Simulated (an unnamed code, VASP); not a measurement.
**NaTb in two plane-wave programs**

Wanted: the spread between two codes on one cell, functional and k mesh. The cell is invented: As first built, before any earlier steps moved the atoms (in the runner's words): it takes the TbTl structure with some of its atoms replaced by other elements, volume scaled by an estimate. It may not be a known or stable phase. The cell is taken from a series of VASP runs on this material, whose earlier steps may have relaxed, scaled or displaced it; both programs get it as it stands.

Main program and level: unnamed code; plane waves, with VASP 6.6.1 beside it; single point at RPBE and band structure at RPBE.

In doubt: too few empty bands were carried, so the values of those runs are not to be relied on; a part-filled 4f shell, where there is one, can sit in one of many states, so energies may not be the lowest and differences between runs may mislead; derivatives with an open 4f shell can jump between states, which bears on forces and vibrations.

## Step 1: The starting structure

It takes space group Pm-3m (No. 221, cubic). Conventional cell: a = 4.182 Å, b = 4.182 Å, c = 4.182 Å, α = 90.00°, β = 90.00°, γ = 90.00°. Nearest to Tb lie 8 Na at 3.62 Å. Nearest to Na lie 8 Tb at 3.62 Å. As first built, before any earlier steps moved the atoms (in the runner's words): sites of the TbTl structure (space group 221) filled with other elements, volume scaled by an estimate. Farther neighbours are not listed.

## Step 2: unnamed code: single point, RPBE

The unnamed code runs on its default PAW (the set named soft_2) files.

A single point gives forces, pressure and levels at one fixed geometry, so differences don't come from the geometry; what else differs is listed under the comparison.

The input, input.yaml:

```yaml
crystal:
  lattice:
    - [4.1824780005, 0.0, 0.0]
    - [0.0, 4.1824780005, 0.0]
    - [0.0, 0.0, 4.1824780005]
  atoms:
    - { symbol: Tb, position: [0.0, 0.0, 0.0], spin: 6.0 }
    - { symbol: Na, position: [0.5, 0.5, 0.5] }
hamiltonian:
  xc: rpbe
  pseudopotentials: { kind: paw }
magnetization:
  spin_polarized: true
kpoints:
  mp_grid: { grid: [6, 6, 6] }
scf:
  occupations: { method: fermi_dirac, width: 0.05 }
  n_extra_bands: 4
output:
  forces: true
  stress: true
  eigenvalues: true
```

Command:

```console
$ dft run input.yaml --threads 2 --pin off --max-ram 4608MiB --backend cpu --events-out ev --progress --plain --runs-dir out
```

Numbers of over 12 decimals in the logs are rounded to 6 here.

What it wrote:

```text
Warning: the band count 18 (scf.n_extra_bands) hosts the net moment |M| = 6.0000 μB (N_el = 28) but caps the reachable moment at 2·n_bands − N_el = 8.0000 μB, below the 21 bands that the automatic rule leaves for it — a moment growing past the seed, or the majority channel's smearing tail, pins there with fewer empty majority states than that count leaves; raise or omit scf.n_extra_bands unless the cap is intended
Warning: where this run starts from atoms, the 4f shell of Tb (site 0, from 0) starts with a moment of 5.55 μB, by Hund's first rule and in the place of the 6.00 μB that the deck gives it, the electrons of either spin spread evenly over its orbitals. The first iterations hold it so, then one of them chooses the order of the orbitals in the run's own bands; that SCF has its whole band count from the start. To start from spheres of the given moment, with no order chosen, type scf.initial_density.shell_occupations: []
scf.n_extra_bands = 4 over 14 filled bands (N_el = 28.0): the run solves 18 bands
Engine: dft, aarch64-unknown-linux-gnu
Pseudopotentials: kind: paw
Pseudopotential: Tb, paw, valence charge 19, recommended cutoff 420 eV (normal), Tb.paw
Pseudopotential: Na, paw, valence charge 9, recommended cutoff 420 eV (normal), Na.paw
Functional definition: RPBE
  parameter kappa = 0.804
  parameter beta = 0.066725
  exchange = rpbe_x(kappa = kappa, mu = beta*pi^2/3)
  correlation = pbe_c(beta = beta)
Crystal: 2 atoms, lattice volume = 73.165 Å³
Basis set: ecut = 420 eV, 1365 PW (Γ), exchange–correlation on 60×60×60 points (8 copies of the dense FFT grid, shifted against one another)
Bands: 18, of which v1, the nominal top of the filled ones, is band 14 counted from 1 (13 counted from 0)
Symmetry: 48 space group operations
Space group: Pm-3m (ITA 221), of the structure as read, at distance tolerance 4.2e-5 Å
Magnetic group: BNS 221.92 (UNI 1594), of the structure as read, at distance tolerance 4.2e-5 Å
k-points: 20 of 216
Non-local potential: Tb, projectors of the file, l = 0: 3, l = 1: 2, l = 2: 2, l = 3: 3
Non-local potential: Na, projectors of the file, l = 0: 3, l = 1: 2, l = 2: 1
PAW form: soft (Blöchl's): semilocal exchange-correlation on the pseudo side does not see the compensation charge
PAW frozen core: Tb, regenerated for the run's functional, and the local potential with it (the file was generated under x = pbe(κ = 0.804, μ = 0.219515), c = pbe(β = 0.066725))
PAW frozen core: Na, regenerated for the run's functional, and the local potential with it (the file was generated under x = pbe(κ = 0.804, μ = 0.219515), c = pbe(β = 0.066725))
PAW one-centre angular grid: Tb, 590 points (default); XC on 64 Gauss nodes
PAW one-centre angular grid: Na, 110 points (default); XC on 64 Gauss nodes
Initial density: superposition of atomic densities (chi_scale 0.1, normalization cell)
Initial wavefunctions: pseudopotential atomic-orbital guess
Functional: x = rpbe, c = pbe(β = 0.066725)
SCF iter   1: F=—  HF=-11443.300288 eV  |F-HF|=—  |Δ(HF+E_count)|=         —  Δρ=1.30e-2 (↑7.16e-3 ↓1.30e-2)  dr2=1.52e-1  dr2_m=5.70e-2  M=5.786 μB ∫|m|=5.786 μB  β_m=0.30  ethr=3.10e-3  ⟨swp⟩=4.8  Hψ=2913  notcnv=0
preconditioner: auto → Kerker (q_TF=auto, 2.325 Å⁻¹)  [metal: Δε(μ)=0.017 eV  Ē_g=3.069 eV  σ=0.050 eV  W_gap=0.09  n_scr=18 (ndim 8)  ℏωp=15.0 eV  f_vac=0.000  D(μ)=9.67/eV (n_scr^D=146)]
spin=Collinear: Kerker preconditioning applied to the charge; magnetization (m = ρ↑ − ρ↓) channel mixes plain (no charge-response kernel on spin).
SCF iter   2: F=—  HF=-11443.280506 eV  |F-HF|=—  |Δ(HF+E_count)|=   1.98e-2  Δρ=1.07e-2 (↑5.46e-3 ↓1.07e-2)  dr2=1.20e-1  dr2_m=3.50e-2  M=5.820 μB ∫|m|=5.820 μB  β_m=0.61  ethr=5.42e-4  ⟨swp⟩=1.0  Hψ=1040  notcnv=0
SCF iter   3: F=—  HF=-11443.057787 eV  |F-HF|=—  |Δ(HF+E_count)|=   2.23e-1  Δρ=1.85e-3 (↑1.85e-3 ↓1.74e-3)  dr2=8.24e-3  dr2_m=8.16e-4  M=5.999 μB ∫|m|=5.999 μB  β_m=0.61  ethr=4.29e-4  ⟨swp⟩=2.3  Hψ=1293  notcnv=0
SCF iter   4: F=—  HF=-11443.066141 eV  |F-HF|=—  |Δ(HF+E_count)|=         —  Δρ=1.39e-2 (↑1.13e-3 ↓1.39e-2)  dr2=2.12e-2  dr2_m=3.41e-2  M=6.087 μB ∫|m|=6.087 μB  β_m=0.61  ethr=2.94e-5  ⟨swp⟩=2.2  Hψ=1260  notcnv=0
Mixer restart at iter 4: flushing history
SCF iter   5: F=—  HF=-11443.228544 eV  |F-HF|=—  |Δ(HF+E_count)|=         —  Δρ=1.59e-2 (↑5.70e-4 ↓1.59e-2)  dr2=1.40e-1  dr2_m=4.32e-2  M=6.022 μB ∫|m|=6.022 μB  β_m=0.61  ethr=2.94e-5  ⟨swp⟩=2.0  Hψ=1340  notcnv=0
Mixer restart at iter 5: flushing history
SCF iter   6: F=—  HF=-11443.289198 eV  |F-HF|=—  |Δ(HF+E_count)|=         —  Δρ=5.70e-3 (↑4.87e-3 ↓5.70e-3)  dr2=4.41e-2  dr2_m=2.39e-3  M=6.127 μB ∫|m|=6.127 μB  β_m=0.61  ethr=2.94e-5  ⟨swp⟩=4.5  Hψ=2303  notcnv=0  defer=8
Mixer restart at iter 6: flushing history
SCF iter   7: F=—  HF=-11443.302606 eV  |F-HF|=—  |Δ(HF+E_count)|=   1.34e-2  Δρ=3.67e-3 (↑3.67e-3 ↓2.75e-3)  dr2=2.29e-2  dr2_m=8.69e-4  M=6.188 μB ∫|m|=6.188 μB  β_m=0.50  ethr=2.94e-5  ⟨swp⟩=4.8  Hψ=2549  notcnv=0
[...]
SCF 1 converged in 17 iterations: F = -11443.292940 eV  dr2 = 3.29e-8
  greatest PAW one-centre occupation: 0.999 electrons in one spin orbital (limit 2), on the Na atom at site 1 (counted from 0), in its partial waves of l = 0
Symmetry: 2 space group operations
k-points: 112 of 216
[...]
spin=Collinear: Kerker preconditioning applied to the charge; magnetization (m = ρ↑ − ρ↓) channel mixes plain (no charge-response kernel on spin).
[...]
iteration 4: the lowest order of the open f orbitals that was found in this iteration's bands is taken; the next order that was found lies 29 meV over it there
[...]
SCF iter  31: F=—  HF=-11443.313556 eV  |F-HF|=—  |Δ(HF+E_count)|=   5.84e-5  Δρ=4.63e-5 (↑3.72e-6 ↓4.63e-5)  dr2=3.33e-7  dr2_m=3.64e-7  M=6.300 μB ∫|m|=6.300 μB  β_m=0.18  ethr=1.68e-10  ⟨swp⟩=5.7  Hψ=13956  notcnv=0  recentre
SCF iter  32: F=—  HF=-11443.313554 eV  |F-HF|=—  |Δ(HF+E_count)|=   2.62e-6  Δρ=3.34e-5 (↑4.10e-6 ↓3.34e-5)  dr2=2.55e-7  dr2_m=1.89e-7  M=6.300 μB ∫|m|=6.300 μB  β_m=0.32  ethr=1.68e-10  ⟨swp⟩=3.2  Hψ=10139  notcnv=0
SCF iter  33: F=—  HF=-11443.313542 eV  |F-HF|=—  |Δ(HF+E_count)|=   1.21e-5  Δρ=1.44e-4 (↑8.06e-6 ↓1.44e-4)  dr2=3.14e-6  dr2_m=3.49e-6  M=6.301 μB ∫|m|=6.301 μB  β_m=0.34  ethr=1.68e-10  ⟨swp⟩=5.3  Hψ=13525  notcnv=0  recentre
SCF iter  34: F=—  HF=-11443.313532 eV  |F-HF|=—  |Δ(HF+E_count)|=   1.01e-5  Δρ=1.63e-4 (↑7.37e-6 ↓1.63e-4)  dr2=4.46e-6  dr2_m=4.53e-6  M=6.301 μB ∫|m|=6.301 μB  β_m=0.60  ethr=1.68e-10  ⟨swp⟩=3.6  Hψ=10112  notcnv=0
SCF iter  35: F=—  HF=-11443.313559 eV  |F-HF|=—  |Δ(HF+E_count)|=   2.77e-5  Δρ=9.24e-5 (↑5.89e-6 ↓9.24e-5)  dr2=1.45e-6  dr2_m=1.42e-6  M=6.299 μB ∫|m|=6.300 μB  β_m=0.11  ethr=1.68e-10  ⟨swp⟩=4.1  Hψ=11596  notcnv=0
SCF iter  36: F=—  HF=-11443.313536 eV  |F-HF|=—  |Δ(HF+E_count)|=   2.32e-5  Δρ=1.53e-4 (↑2.64e-5 ↓1.53e-4)  dr2=3.70e-6  dr2_m=4.07e-6  M=6.296 μB ∫|m|=6.296 μB  ethr=1.68e-10  ⟨swp⟩=2.9  Hψ=21139  notcnv=0
Mixer restart at iter 36: flushing history
iteration 36: the SCF's residuals had fallen too slowly under its mixing. It goes on by minimising its free energy, and can end on another state than longer mixing would; under `scf.algorithm: density_mixing` no SCF does so, but by `scf.convergence.dm_fallback`
SCF iter  37: F=—  HF=-11443.313582 eV  |F-HF|=—  |Δ(HF+E_count)|=   4.58e-5  Δρ=3.82e-5 (↑1.99e-5 ↓3.82e-5)  dr2=7.95e-7  dr2_m=2.62e-7  M=6.297 μB ∫|m|=6.297 μB  ethr=1.68e-10  ⟨swp⟩=2.3  Hψ=32914  notcnv=0
SCF iter  38: F=-11443.313583 eV  HF=-11443.313583 eV  |F-HF|=9.35e-9  |Δ(HF+E_count)|=   9.43e-7  Δρ=3.49e-6 (↑3.49e-6 ↓2.38e-6)  dr2=1.44e-8  dr2_m=3.03e-9  M=6.300 μB ∫|m|=6.300 μB  ethr=1.68e-10  ⟨swp⟩=3.0  Hψ=18932  notcnv=0
SCF iter  39: F=-11443.313583 eV  HF=-11443.313583 eV  |F-HF|=9.35e-9  |Δ(HF+E_count)|=  7.28e-12  Δρ=3.49e-6 (↑3.49e-6 ↓2.38e-6)  dr2=1.44e-8  dr2_m=3.03e-9  M=6.300 μB ∫|m|=6.300 μB  ethr=5.15e-11  ⟨swp⟩=2.6  Hψ=18037  notcnv=0
SCF 2 converged in 39 iterations: F = -11443.313583 eV  dr2 = 1.44e-8
WARN: the highest band holds 9.996e-1 of 1 at k-index 111 (spin ↑), k = (-0.5000, -0.5000, -0.5000), over the threshold 1e-3 (by scf.eigensolver.empty_state_threshold) — raise scf.n_extra_bands (try 22 bands in all)
SCF converged after 39 iterations
Stability not told: the SCF's own minimisation came to no verdict on its close, and a probe of this close did not settle it; the lowest value that the minimisation read is 1.3e-2 (residual 8.6e-3): no lower mode is shown, and none is ruled out
Magnetization: 6.2996 μB (17.1498 up, 10.8502 down)
Absolute magnetization: 6.2997 μB (∫|ρ↑−ρ↓|, with the PAW one-centre terms)
Spin contamination: 0.0194 ħ² per cell (⟨S²⟩ above its minimum at these occupations)
Per-site moments (μB) at R_I (Å): [(5.887598, 1.494130), (0.064488, 1.494130)]
Free energy (F): -11443.313583 eV
Harris-Foulkes:  -11443.313583 eV  (|F-HF|=9.35e-9)
Internal energy: -11443.257328 eV  (E = F + TS)
E sigma→0 (E₀):  -11443.285455 eV
Entropy (-TS):   -0.056255 eV (-28.127 meV/atom)
Fermi energy:    6.385655 eV
--- Per-component energies (eV) ---
  E_band       = -325.636105
  E_kinetic    = 463.651534
  E_local      = -4691.536220  (includes V_loc(G=0)·N_el)
  E_nonlocal   = 796.273719
  E_hartree    = 1844.587836
  E_xc         = -223.605621
  E_vxc        = -248.061763  (∫ρ·V_xc dr)
  E_paw        = -7001.528945  (= ΣΔE_a)
  E_vpaw       = -335.138572  (= ΣTr[D̂ρ^β])
  E_aug_tail   = -0.000038  (compensation charges beyond the density's cutoff)
  E_ewald      = -2630.935946
  E_core_change = -0.163647  (= ΣΔE_core)
  E_smearing   = -0.056255  (= −TS)
  E_closure    = -0.000000  (closes the sum)
  Σ components = -11443.313583   (vs F -11443.313583, Δ=0.00e0)
--- Forces (eV/Å), atoms counted from 1 ---
  atom   1  Tb     0.00000000     0.00000000     0.00000000
  atom   2  Na     0.00000000     0.00000000     0.00000000
  max |Σ_I F_I| component: 0.00e0 eV/Å
--- Stress (GPa, compression-positive) ---
        0.423997      -0.000001      -0.000003
       -0.000007       0.606615       0.054511
        0.000002       0.054160       0.465320
  P = ⅓ Tr σ = 0.4986 GPa (4.986 kbar)
--- Band table (eV; the first three rows and the last of 224) ---
  k-point 0 ↑: bands = [... 10 lower, 2.2665, 2.3520, 2.3863, 2.4497, 2.7695, 3.3311, 6.0682, 6.2028]
  k-point 1 ↑: bands = [... 10 lower, 2.3415, 2.3556, 2.3859, 2.4509, 2.7665, 3.3331, 6.1145, 6.2778]
  k-point 2 ↑: bands = [... 10 lower, 2.3409, 2.3851, 2.4540, 2.7607, 3.1317, 3.3376, 5.7159, 6.4965]
  k-point 111 ↓: bands = [... 10 lower, 6.4593, 6.4858, 6.5166, 6.7176, 6.7439, 7.1310, 7.1451, 7.2821]
```

Elapsed: 3.5 min, on 2 threads of Arm Neoverse N1, shared host; peak memory 0.82 GiB; 6.6 min of CPU time.

The run ends at a pressure of 0.50 GPa.

[end of part 1 of 2]

[Lines on the potential files, build, host, timing and source positions are cut from VASP's logs without a mark.]

[Logs are printed without paths, hosts, clocks, repeated set-up lines and the standing remarks that a program may print on its own settings, such as how far it seeks lower states.]

[Hosts, paths, dates, database ids (printed as entryN), source tags and the programs' standing remarks are cut or masked in the printed files.]

[The remark on too few empty bands rests on warnings of the unnamed-code runs; the VASP runs of these pairs gave none.]
